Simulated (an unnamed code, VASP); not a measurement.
# Cross-check of ZrSeS between VASP and the unnamed code, part 2 of 2

Wanted: the spread between two codes on one cell, functional and k mesh. The cell is taken from a series of runs on this material, whose earlier steps may have relaxed, scaled, displaced or heated it; both programs get it as it stands.

VASP 6.6.1 and the unnamed code.

So far: Starting point; VASP: zone-centre phonons, PBEsol, pair 1.

## 3. The unnamed code: zone-centre phonons, PBEsol, pair 1

Level of this step: the unnamed code beside VASP: Kohn-Sham DFT, plane waves, PBEsol (unnamed code).

The unnamed code runs on its PAW soft_1 files.

The same cell, functional and mesh now go to the unnamed code, which takes its cutoff from its data sets.

Input file input.yaml:

```yaml
crystal:
  lattice:
    - [3.7958941755, 0.0, 0.0]
    - [-1.8979470878, 3.2873407861, 0.0]
    - [0.0, 0.0, 30.0]
  atoms:
    - { symbol: Zr, position: [0.0, 0.0, 0.3350367543] }
    - { symbol: S, position: [0.3333333333, 0.6666666667, 0.3794306741] }
    - { symbol: Se, position: [0.6666666667, 0.3333333333, 0.2821992384] }
  periodic: [true, true, false]
kpoints:
  mp_grid: { grid: [12, 12, 1] }
hamiltonian:
  xc: pbesol
  pseudopotentials: { kind: paw, paw: { folder: soft_1 }, xc_functional: pbe }
scf:
  occupations: { method: fixed }
output:
  eigenvalues: true
phonons:
  method: dfpt
```

On the command line:

```bash
$ dft run input.yaml --threads 4 --pin off --max-ram 16384MiB --backend cpu --events-out ev --progress --plain --runs-dir out
```

Numbers of over 12 decimals in the logs are rounded to 6 here.

What it wrote:

```text
Engine: dft, aarch64-unknown-linux-gnu
Pseudopotentials: kind: paw
Pseudopotential: Zr, paw, valence charge 12, recommended cutoff 420 eV (normal), soft_1/Zr.paw
Pseudopotential: S, paw, valence charge 6, recommended cutoff 420 eV (normal), soft_1/S.paw
Pseudopotential: Se, paw, valence charge 16, recommended cutoff 420 eV (normal), soft_1/Se.paw
Functional definition: PBEsol
  exchange = pbesol_x
  correlation = pbesol_c
Crystal: 3 atoms, lattice volume = 374.352 Å³
Basis set: ecut = 420 eV, 7301 PW (Γ), exchange–correlation on 54×54×432 points (8 copies of the dense FFT grid, shifted against one another)
Bands: 21, of which v1, the nominal top of the filled ones, is band 17 counted from 1 (16 counted from 0)
Symmetry: 6 space group operations
k-points: 43 of 144 (irreducible under 2 space group operations, time reversal used)
Non-local potential: Zr, projectors of the file, l = 0: 3, l = 1: 2, l = 2: 2, l = 3: 1
Non-local potential: S, projectors of the file, l = 0: 2, l = 1: 2, l = 2: 1
Non-local potential: Se, projectors of the file, l = 0: 2, l = 1: 2, l = 2: 3, l = 3: 1
PAW form: soft (Blöchl's): semilocal exchange-correlation on the pseudo side does not see the compensation charge
PAW frozen core: Zr, regenerated for the run's functional, and the local potential with it (the file was generated under x = pbe(κ = 0.804, μ = 0.219515), c = pbe(β = 0.066725))
PAW frozen core: S, regenerated for the run's functional, and the local potential with it (the file was generated under x = pbe(κ = 0.804, μ = 0.219515), c = pbe(β = 0.066725))
PAW frozen core: Se, regenerated for the run's functional, and the local potential with it (the file was generated under x = pbe(κ = 0.804, μ = 0.219515), c = pbe(β = 0.066725))
PAW one-centre angular grid: Zr, 590 points (default); XC on 64 Gauss nodes
PAW one-centre angular grid: S, 110 points (default); XC on 64 Gauss nodes
PAW one-centre angular grid: Se, 590 points (default); XC on 64 Gauss nodes
Initial density: superposition of atomic densities (neutral atoms: chi_scale 0, normalization atom)
Initial wavefunctions: pseudopotential atomic-orbital guess
Functional: x = pbesol(κ = 0.804, μ = 0.123457), c = pbesol(β = 0.046)
SCF iter   1: F=—  HF=-10442.751786 eV  |F-HF|=—  |Δ(HF+E_count)|=         —  Δρ=1.95e-2  dr2=2.32e0  ethr=3.10e-3  ⟨swp⟩=6.9  Hψ=5073  notcnv=0  defer=83
preconditioner: auto → none  [insulator: Δε(μ)=1.679 eV  Ē_g=8.174 eV  n_scr=16 (ndim 8)  ℏωp=7.7 eV  f_vac=0.768  ε∞_Penn≈1.9]
SCF iter   2: F=—  HF=-10442.197547 eV  |F-HF|=—  |Δ(HF+E_count)|=   5.54e-1  Δρ=1.07e-2  dr2=8.08e-1  ethr=3.10e-3  ⟨swp⟩=5.0  Hψ=2726  notcnv=0  defer=69
SCF iter   3: F=—  HF=-10442.110729 eV  |F-HF|=—  |Δ(HF+E_count)|=   8.68e-2  Δρ=6.07e-3  dr2=3.97e-1  ethr=2.38e-3  ⟨swp⟩=4.4  Hψ=1836  notcnv=0  defer=86
SCF iter   4: F=—  HF=-10442.062414 eV  |F-HF|=—  |Δ(HF+E_count)|=   4.83e-2  Δρ=3.32e-3  dr2=1.25e-1  ethr=1.17e-3  ⟨swp⟩=2.9  Hψ=1503  notcnv=0  defer=86
SCF iter   5: F=—  HF=-10442.052461 eV  |F-HF|=—  |Δ(HF+E_count)|=   9.95e-3  Δρ=2.11e-3  dr2=4.86e-2  ethr=3.67e-4  ⟨swp⟩=4.0  Hψ=1510  notcnv=0  defer=86
SCF iter   6: F=—  HF=-10442.049278 eV  |F-HF|=—  |Δ(HF+E_count)|=   3.18e-3  Δρ=1.20e-3  dr2=1.46e-2  ethr=1.43e-4  ⟨swp⟩=2.0  Hψ=1235  notcnv=0  defer=86
SCF iter   7: F=—  HF=-10442.048147 eV  |F-HF|=—  |Δ(HF+E_count)|=   1.13e-3  Δρ=3.75e-4  dr2=1.14e-3  ethr=4.31e-5  ⟨swp⟩=3.1  Hψ=1299  notcnv=0  defer=86
SCF iter   8: F=—  HF=-10442.048122 eV  |F-HF|=—  |Δ(HF+E_count)|=   2.46e-5  Δρ=7.01e-5  dr2=3.29e-5  ethr=3.34e-6  ⟨swp⟩=2.8  Hψ=1633  notcnv=0  defer=86
SCF iter   9: F=—  HF=-10442.048124 eV  |F-HF|=—  |Δ(HF+E_count)|=   1.36e-6  Δρ=1.38e-5  dr2=1.27e-6  ethr=9.67e-8  ⟨swp⟩=3.1  Hψ=1735  notcnv=0  defer=85
SCF iter  10: F=—  HF=-10442.048200 eV  |F-HF|=—  |Δ(HF+E_count)|=   7.62e-5  Δρ=3.85e-6  dr2=4.28e-8  ethr=3.73e-9  ⟨swp⟩=3.3  Hψ=1950  notcnv=0  defer=83
SCF iter  11: F=—  HF=-10442.048200 eV  |F-HF|=—  |Δ(HF+E_count)|=  7.66e-10  Δρ=7.91e-7  dr2=4.22e-9  ethr=1.26e-10  ⟨swp⟩=3.2  Hψ=1866  notcnv=0  defer=83
SCF iter  12: F=—  HF=-10442.048200 eV  |F-HF|=—  |Δ(HF+E_count)|=   1.01e-9  Δρ=1.84e-7  dr2=1.73e-10  ethr=1.24e-11  ⟨swp⟩=3.8  Hψ=1878  notcnv=0  defer=81
SCF iter  13: F=-10442.048200 eV  HF=-10442.048200 eV  |F-HF|=6.18e-11  |Δ(HF+E_count)|=  2.55e-11  Δρ=8.37e-8  dr2=9.68e-11  ethr=1.00e-12  ⟨swp⟩=19.5  Hψ=8523  notcnv=0
SCF 1 converged in 13 iterations: F = -10442.048200 eV  dr2 = 9.68e-11
  greatest PAW one-centre occupation: 1.000 electrons in one spin orbital (limit 2), on the Se atom at site 2 (counted from 0), in its partial waves of l = 2
DFPT response loops at Γ: preconditioner auto → none (the input reference at scf.mixing.eps_inf says where Resta's filter doesn't serve); β = 0.50; Broyden in place of MSR1
SCF converged after 13 iterations
Free energy (F): -10442.048200 eV
Harris-Foulkes:  -10442.048200 eV  (|F-HF|=6.18e-11)
Internal energy: -10442.048200 eV  (E = F + TS)
E sigma→0 (E₀):  -10442.048200 eV
Fermi energy:    -6.016864 eV
--- Per-component energies (eV) ---
  E_band       = -1005.827612
  E_kinetic    = 530.373608
  E_local      = -54707.158472  (includes V_loc(G=0)·N_el)
  E_nonlocal   = -243.885734
  E_hartree    = 27031.635493
  E_xc         = -325.911086
  E_vxc        = -354.723829  (∫ρ·V_xc dr)
  E_paw        = -5587.852783  (= ΣΔE_a)
  E_vpaw       = -293.703259  (= ΣTr[D̂ρ^β])
  E_aug_tail   = -0.000400  (compensation charges beyond the density's cutoff)
  E_ewald      = 22859.515053
  E_core_change = 1.236122  (= ΣΔE_core)
  E_smearing   = -0.000000  (= −TS)
  E_closure    = -0.000000  (closes the sum)
  Σ components = -10442.048200   (vs F -10442.048200, Δ=0.00e0)
--- Band table (eV; the first three rows and the last of 43) ---
  k-point 0: bands = [... 13 lower, -8.9387, -6.9157, -6.0169, -6.0169, -4.7573, -4.7573, -3.7654, -1.1090]
  k-point 1: bands = [... 13 lower, -8.8996, -6.7988, -6.5012, -6.2465, -4.6634, -4.4910, -3.6324, -1.5475]
  k-point 2: bands = [... 13 lower, -8.8015, -7.4889, -6.6296, -6.5150, -4.6966, -4.0200, -3.3854, -1.9930]
  k-point 42: bands = [... 13 lower, -8.7658, -8.1620, -8.0038, -7.2038, -4.2097, -3.5880, -3.1848, -1.7411]
--- Phonons (Γ-DFPT): 6 representative perturbations + reference, on 43 of 144 k-points (Σ response iterations 30) ---
  k mesh reduced under 2 symmetry operations, with k and −k counted as one. Each operation leaves every solved perturbation unchanged. A smaller set is not used because it would not reduce the number of displacements times k-points to solve
  ASR residual: 1.856e-4 → 0.000e0 eV/Å²; symmetrization residual: 9.688e-6 eV/Å²
  ASR residual per site (eV/Å²): 3.28e-5 1.86e-4 8.85e-5
  Γ frequencies (cm⁻¹): 0.00 0.00 0.00 114.22 114.22 216.22 217.41 217.41 298.31
  non-analytic LO–TO correction: not included (Born effective charges unavailable; polar crystals: no LO–TO splitting at Γ)
```

Run time: 90 s. Hardware: 4 threads of Arm Neoverse V1, shared host; peak memory 1.6 GiB.

## 4. Side by side

Known differences besides the potentials themselves: fixed occupations in the unnamed code, narrow Gaussian smearing in VASP; the unnamed code cuts the interaction across the vacuum, VASP repeats the sheet without a dipole correction; the data sets hold 34 valence electrons in the unnamed code (on its PAW soft_1 files) and 24 in VASP; the cutoff is 420 eV in the unnamed code and 500 eV in VASP; the unnamed code makes its cores anew for this functional, VASP keeps those of its PBE data sets. Total energies have different zeros and are not compared.

The two programs side by side:

```csv
quantity,unnamed code,VASP,difference
optical mode 1 to 2 (cm⁻¹),114.2,115.6,-1.17 %
optical mode 3 (cm⁻¹),216.2,216.6,-0.20 %
optical mode 4 to 5 (cm⁻¹),217.4,218.0,-0.27 %
optical mode 6 (cm⁻¹),298.3,298.1,+0.06 %
```

Modes are paired by rising frequency, not by their patterns, so a pair may set unlike modes beside each other; they are those without the splitting of longitudinal modes. Where the cell holds vacuum, a pressure given here is an average over it and none of the material.

## 5. VASP: zone-centre phonons, PBEsol, pair 2

Second derivatives magnify differences that forces hide, and they need a tight electronic threshold.

Input file INCAR:

```
SYSTEM = ZrSeS
PREC = Accurate
ENCUT = 500
EDIFF = 1E-08
NELM = 120
ISMEAR = 0
SIGMA = 0.01
LREAL = .FALSE.
ALGO = Normal
GGA = PS
NBANDS = 18
LASPH = .TRUE.
LORBIT = 11
LWAVE = .FALSE.
LCHARG = .FALSE.
ISIF = 2
IBRION = 8
GGA_COMPAT = .FALSE.
EFERMI = MIDGAP
NELMDL = -8
KPAR = 2
```

Input file POSCAR:

```
ZrSeS
1.0
    3.8327475170      0.0000000000      0.0000000000
   -1.9163737585      3.3192567160      0.0000000000
    0.0000000000      0.0000000000     30.0000000000
Zr S Se
1 1 1
Direct
    0.0000000000      0.0000000000      0.3350759184
    0.3333333333      0.6666666667      0.3788005119
    0.6666666667      0.3333333333      0.2827902365
```

Input file KPOINTS:

```
Automatic mesh
0
Gamma
12 12 1
0 0 0
```

The projector-augmented-wave data sets are Zr_sv, S and Se (PBE family, release 64).

On the command line:

```bash
$ mpirun -np 2 vasp_std
```

What it wrote:

```text
[banner, memory and clock lines left out]
running    2 mpi-ranks, on    1 nodes
[...]
[... a notice as in an earlier step ...]

 LDA part: xc-table for (Slater+PW92), standard interpolation
 POSCAR, INCAR and KPOINTS ok, starting setup
[...]
entering main loop
       N       E                     dE             d eps       ncg     rms          rms(c)
DAV:   1     0.153149145160E+03    0.15315E+03   -0.97032E+03   892   0.920E+02
DAV:   2    -0.239645209392E+01   -0.15555E+03   -0.15119E+03   940   0.203E+02
DAV:   3    -0.229546369479E+02   -0.20558E+02   -0.20500E+02  1228   0.662E+01
DAV:   4    -0.235618075862E+02   -0.60717E+00   -0.60593E+00  1022   0.107E+01
[...]
DAV:  29    -0.215483609691E+02   -0.68756E-07    0.81446E-10   626   0.607E-05    0.520E-05
DAV:  30    -0.215483609868E+02   -0.17692E-07    0.10266E-09   586   0.323E-05    0.130E-05
DAV:  31    -0.215483609924E+02   -0.56357E-08    0.10582E-09   514   0.205E-05
   1 F= -.21548361E+02 E0= -.21548361E+02  d E =0.000000E+00
[...]
RMM:  16    -0.806064606247E-01   -0.12157E-07   -0.79702E-08  7118   0.213E-05    0.111E-05
RMM:  17    -0.806064904250E-01   -0.29800E-07    0.26104E-08  6546   0.138E-05    0.893E-06
RMM:  18    -0.806064911747E-01   -0.74976E-09   -0.18888E-08  6694   0.769E-06    0.743E-06
 first order change of Fermi-energy  -0.22558E+00
 force on displaced ion       3 direction 1 :  -3.447  -0.001  -0.001
 Linear response progress:
  Degree of freedom:   6/  6
       N       E                     dE             d eps       ncg     rms          rms(c)
RMM:   1    -0.121722718824E+00   -0.12172E+00   -0.77360E-03  1714   0.123E+00
RMM:   2    -0.115079078237E+00    0.66436E-02   -0.72030E-03  1350   0.367E-01    0.142E-01
RMM:   3    -0.115167591145E+00   -0.88513E-04   -0.73026E-04  1377   0.122E-01    0.964E-02
RMM:   4    -0.115302850847E+00   -0.13526E-03   -0.27891E-04  1453   0.675E-02    0.241E-02
[...]
RMM:  18    -0.115299927476E+00   -0.16206E-07   -0.57920E-08  1629   0.187E-05    0.473E-06
RMM:  19    -0.115299938819E+00   -0.11343E-07   -0.23729E-08  1468   0.150E-05    0.168E-06
RMM:  20    -0.115299940241E+00   -0.14220E-08   -0.14704E-08  1644   0.818E-06    0.904E-07
 first order change of Fermi-energy  -0.37762E+00
 force on displaced ion       3 direction 3 :   0.000   0.000  -8.080
 Linear response finished
```

Parts of OUTCAR (step 5):

```text
  Total       -2.3101733     -2.3101733      0.0381622      0.0000000     -0.0000000      0.0000000
  in kB       -9.6980146     -9.6980146      0.1602034      0.0000000     -0.0000000      0.0000000
  external PRESSURE =      -6.4119419 kB  Pullay stress =       0.0000000 kB

 POSITION                                       TOTAL-FORCE (eV/Angst)
 -----------------------------------------------------------------------------------
      0.00000      0.00000     10.05228        -0.000000     -0.000000      0.005618
     -0.00000      2.21284     11.36402        -0.000000      0.000000      0.016496
      1.91637      1.10642      8.48371         0.000000     -0.000000     -0.022114
 -----------------------------------------------------------------------------------
    total drift:                               -0.000000     -0.000000     -0.000218

[... 1 part as in an earlier step ...]

[... 1 further part left out ...]
```

## 6. The unnamed code: zone-centre phonons, PBEsol, pair 2

The same cell, functional and mesh now go to the unnamed code, which takes its cutoff from its data sets.

The cell is taken from a series of runs on this material, whose earlier steps may have relaxed, scaled, displaced or heated it; both programs get it as it stands.

input.yaml, the sections that differ from step 3:

```yaml
crystal:
  lattice:
    - [3.832747517, 0.0, 0.0]
    - [-1.9163737585, 3.319256716, 0.0]
    - [0.0, 0.0, 30.0]
  atoms:
    - { symbol: Zr, position: [0.0, 0.0, 0.3350759184] }
    - { symbol: S, position: [0.3333333333, 0.6666666667, 0.3788005119] }
    - { symbol: Se, position: [0.6666666667, 0.3333333333, 0.2827902365] }
  periodic: [true, true, false]
# kpoints, hamiltonian, scf, output, phonons: as in step 3
```

On the command line:

```bash
$ dft run input.yaml --threads 4 --pin off --max-ram 16384MiB --backend cpu --events-out ev --progress --plain --runs-dir out
```

What it wrote:

```text
[...]
Crystal: 3 atoms, lattice volume = 381.656 Å³
Basis set: ecut = 420 eV, 7493 PW (Γ), exchange–correlation on 54×54×432 points (8 copies of the dense FFT grid, shifted against one another)
Bands: 21, of which v1, the nominal top of the filled ones, is band 17 counted from 1 (16 counted from 0)
Symmetry: 6 space group operations
k-points: 43 of 144 (irreducible under 2 space group operations, time reversal used)
[...]
k-point 2: bands = [... 13 lower, -8.8598, -7.5009, -6.6792, -6.4908, -4.7212, -4.0864, -3.3989, -2.0381]
  k-point 42: bands = [... 13 lower, -8.7808, -8.1359, -7.9802, -7.1748, -4.2585, -3.6270, -3.3080, -1.7980]
[...]
ASR residual: 6.324e-5 → 0.000e0 eV/Å²; symmetrization residual: 1.090e-5 eV/Å²
  ASR residual per site (eV/Å²): 6.32e-5 1.84e-5 4.34e-5
  Γ frequencies (cm⁻¹): 0.00 0.00 0.00 111.88 111.88 212.18 215.03 215.03 291.36
[...]
[key lines of the parts left out:]
SCF converged after 12 iterations
Free energy (F): -10442.008117 eV
Fermi energy:    -6.080959 eV
```

Wall time 85 s (4 threads of Arm Neoverse V1, shared host); peak memory 1.6 GiB.

## 7. Differences

What differs besides the data sets and the points named for the pairs above, as far as they apply: the data sets hold 34 valence electrons in the unnamed code (on its PAW soft_1 files) and 24 in VASP. Total energies have different zeros and are not compared.

Compared:

```csv
quantity,unnamed code,VASP,difference
optical mode 1 to 2 (cm⁻¹),111.9,113.0,-1.03 %
optical mode 3 (cm⁻¹),212.2,212.6,-0.18 %
optical mode 4 to 5 (cm⁻¹),215.0,215.8,-0.34 %
optical mode 6 (cm⁻¹),291.4,291.1,+0.08 %
```

Modes are paired by rising frequency, not by their patterns, so a pair may set unlike modes beside each other; they are those without the splitting of longitudinal modes. Where the cell holds vacuum, a pressure given here is an average over it and none of the material.

## 8. Summary of results

```yaml
r_m_s_difference_of_the_optical_zone_centre_modes_each_program_s_sorted_by_frequency_zone_centre_phonons_pbesol_pair_1: 0.88 cm⁻¹
difference_in_optical_mode_1_to_2_zone_centre_phonons_pbesol_pair_1: -1.2 %
r_m_s_difference_of_the_optical_zone_centre_modes_each_program_s_sorted_by_frequency_zone_centre_phonons_pbesol_pair_2: 0.82 cm⁻¹
difference_in_optical_mode_1_to_2_zone_centre_phonons_pbesol_pair_2: -1.0 %
```

**Reading.** The r.m.s. difference of the optical zone-centre modes, each program's sorted by frequency is 0.88 cm⁻¹ (zone-centre phonons, PBEsol, pair 1). The data sets hold unlike numbers of valence electrons (34 in the unnamed code and 24 in VASP), so part of the differences may come from the potentials. Among the rows given in per cent, the largest difference of the zone-centre phonons, PBEsol, pair 1 pair is in optical mode 1 to 2, -1.2 %. Among the rows given in per cent, the largest difference of the zone-centre phonons, PBEsol, pair 2 pair is in optical mode 1 to 2, -1.0 %. How closely two codes agree says nothing of how well the functional describes the real material.

[Lines on the potential files, build, host, timing and source positions are cut from VASP's logs without a mark.]

[Logs are printed without paths, hosts, clocks, repeated set-up lines and the standing remarks that a program may print on its own settings, such as how far it seeks lower states.]

[Hosts, paths, dates, database ids (printed as entryN), source tags and the programs' standing remarks are cut or masked in the printed files.]

[VASP runs that did not converge can be left out without a line of their own.]
